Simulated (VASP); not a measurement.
A convergence study with VASP on Ni$_{3}$Fe (L1_2): one setting is varied, all else stays as given below, so the limit is that of these other settings. The cell's lengths are 1 % over those of the tabulated start and one atom is moved, so it is off equilibrium.

```xyz
4
Lattice="3.5855 0.0000 0.0000 0.0000 3.5855 0.0000 0.0000 0.0000 3.5855" Properties=species:S:1:pos:R:3 pbc="T T T"
Fe     0.0000     0.0000     0.0000
Ni     0.0000     1.7928     1.7928
Ni     1.7928     0.0000     1.7928
Ni     1.8533     1.7928     0.0000
```
Starting moments (μB, in the order of the record's atoms Fe Ni Ni Ni): 3.0 0.7 0.7 0.7.

Method: PBE GGA, VASP's PBE PAW potentials (set 64) (plane waves; VASP). The tightest run used: 1000 eV cut-off, 10×10×10 Γ-centred mesh, first-order Methfessel-Paxton smearing of 0.10 eV, potentials Fe Ni.

```
setting      E (eV/atom)  pressure (GPa)  largest force (eV/Å)  moment (μB)  plane waves
-----------  -----------  --------------  --------------------  -----------  -----------
ENCUT = 150      -0.4895         -652.45                 1.238        0.128          208
ENCUT = 200      -5.7239         -120.17                 0.187        4.626          306
ENCUT = 250      -6.2070          -19.10                 0.408        4.788          437
ENCUT = 300      -6.2478           -6.57                 0.416        4.814          554
ENCUT = 350      -6.2437           -6.63                 0.416        4.814          711
```

### Question
These are the cheaper rows. Estimate the results at ENCUT = 1000, and how far the last row shown lies from them.

### Answer

```csv
quantity,tightest run,last row shown is off by
E (eV/atom),-6.2376,-0.0060
pressure (GPa),-6.21,-0.43
largest force (eV/Å),0.419,-0.003
moment (μB),4.809,0.005
```

Left out are rungs that failed or repeat a setting and relaxations that didn't move; long series are thinned to 24 rows.

The compound is Ni3Fe in the L1_2 structure. The cell was not relaxed at this level, it is distorted from the ideal structure. The spin order is the one that the start imposed; others were not tried in this run.
